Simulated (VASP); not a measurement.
The cell holds one Ca (fcc) (110) slab, with vacuum along c, ions free to move until forces fall under 0.03 eV/Å, no reconstruction beyond this cell, dipole correction on.

Consider the following.

```
CELL_PARAMETERS angstrom
      3.90668     0.00000     0.00000
      0.00000     5.52487     0.00000
      0.00000     0.00000    30.47851
ATOMIC_POSITIONS crystal
  Ca 0.00000 0.00000 0.27664
  Ca 0.50000 0.50000 0.33982
  Ca 0.00000 0.00000 0.40287
  Ca 0.50000 0.50000 0.46791
  Ca 0.00000 0.00000 0.53209
  Ca 0.50000 0.50000 0.59713
  Ca 0.00000 0.00000 0.66018
  Ca 0.50000 0.50000 0.72336
```

Level of theory: PBE GGA, VASP's PBE PAW potentials (set 64) (plane waves; VASP 6.6.1). Settings: 400 eV cut-off, 7×5×1 Γ-centred mesh, first-order Methfessel-Paxton smearing of 0.10 eV, potentials Ca_sv.

Slab and bulk use different k-meshes, so the surface energy is good to a few per cent at best.

| Item | Value |
|---|---|
| surface energy | 0.53 J/m² |
| work function | 2.83 eV |
| band gap (on the k-mesh) | none (metal, semimetal or under 0.01 eV) |

The cell is a thin slab with vacuum, built from Ca (fcc): (110) face.
